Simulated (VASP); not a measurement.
All values below come from PBEsol GGA + U (Dudarev), VASP's PBE PAW potentials (set 64) (plane waves; VASP 6.6.1).

VASP input:

**KPOINTS**
```
Regular mesh
0
gamma
5 6 5
```

**INCAR**
```
SYSTEM = ZrO2
PREC = Accurate
ENCUT = 400
EDIFF = 1E-6
NELM = 100
ALGO = Normal
LREAL = .FALSE.
LASPH = .TRUE.
ISMEAR = 0
SIGMA = 0.05
GGA = PS
LMAXMIX = 4
LWAVE = .FALSE.
LCHARG = .FALSE.
ISIF = 2
LDAU = .TRUE.
LDAUTYPE = 2
LDAUL = 2 -1
LDAUU = 7.0 0
LDAUJ = 0 0
```

File POSCAR:
```
ZrO2
1.0
  5.2020360000   0.0000000000   0.0000000000
  0.0000000000   4.9965200000   0.0000000000
  0.0000000000   0.0000000000   5.0225530000
Zr O
4 8
direct
  0.0302700000   0.7335400000   0.7490600000
  0.9697300000   0.2664600000   0.2490600000
  0.4697300000   0.7335400000   0.2490600000
  0.5302700000   0.2664600000   0.7490600000
  0.2298800000   0.4633000000   0.5008400000
  0.7701200000   0.5367000000   0.0008400000
  0.2701200000   0.4633000000   0.0008400000
  0.7298800000   0.5367000000   0.5008400000
  0.3650300000   0.9326400000   0.6061100000
  0.6349700000   0.0673600000   0.1061100000
  0.1349700000   0.9326400000   0.1061100000
  0.8650300000   0.0673600000   0.6061100000
```

POTCAR, in this order: Zr_sv O (PBE.64 set). Program: vasp_std.

At this cut-off the stress carries a Pulay error, which pulls relaxed volumes low.

Problem. Estimate the energy per atom (σ→0), pressure, largest force.

Solution. 
```json
{
  "energy per atom (σ→0)": "-837.7 kJ/mol of atoms",
  "pressure": "22.18 GPa",
  "largest_force": "0.728 eV/Å"
}
```

OSZICAR:
```
...
DAV:  10    -0.104182530856E+03    0.63881E-02   -0.95224E-02  4782   0.153E+00    0.338E-01
DAV:  11    -0.104184198319E+03   -0.16675E-02   -0.88280E-03  5264   0.494E-01    0.189E-01
DAV:  12    -0.104183946147E+03    0.25217E-03   -0.70058E-03  4677   0.345E-01    0.150E-01
DAV:  13    -0.104183779218E+03    0.16693E-03   -0.15266E-03  4728   0.184E-01    0.359E-02
DAV:  14    -0.104183768116E+03    0.11102E-04   -0.71918E-05  5199   0.489E-02    0.586E-03
DAV:  15    -0.104183769041E+03   -0.92469E-06   -0.10099E-05  4216   0.146E-02    0.326E-03
DAV:  16    -0.104183768896E+03    0.14453E-06   -0.11638E-06  2991   0.631E-03
   1 F= -.10418377E+03 E0= -.10418377E+03  d E =-.355978E-23
```

The structure is the polar orthorhombic (Pca2₁) phase of ZrO2, from a computed database's entry with the cell rescaled and not relaxed with this U, so the pressure and forces aren't those of the equilibrium crystal. They come from the rescaling and from the large U of 7 eV on Zr 4d, which weakens the Zr–O bonding and favours longer bonds; how the phase stands against other phases isn't given here. The cell was not relaxed at this level. The run is one of a series of settings (LDAU = .TRUE., LDAUJ = 0 0, LDAUL = 2 -1, LDAUTYPE = 2, LDAUU = 7.0 0 against the base run), some of them coarse on purpose.
